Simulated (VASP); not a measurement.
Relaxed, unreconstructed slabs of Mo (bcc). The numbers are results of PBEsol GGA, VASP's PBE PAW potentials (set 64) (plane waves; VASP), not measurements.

Slab and bulk use different k-meshes, so the surface energy is good to a few per cent at best.

Order the faces (111) [10 atoms], (211) [7 atoms], (110) [5 atoms], (100) [6 atoms] by surface energy, lowest first.

(110) [5 atoms] (3.09 J/m²), (211) [7 atoms] (3.24 J/m²), (111) [10 atoms] (3.34 J/m²), (100) [6 atoms] (3.49 J/m²). Neighbours in this order differ by only a few per cent, about as much as the uncertainty, so their order could change with matched k-meshes.

And what are their work functions?

(111) [10 atoms] 4.06 eV, (211) [7 atoms] 4.06 eV, (110) [5 atoms] 4.61 eV, (100) [6 atoms] 3.98 eV.

Runs of the series that failed, ran out of time, didn't relax or are held back are left out, and each face is given by its thickest slab.

The cell is a thin slab with vacuum, built from Mo (bcc).
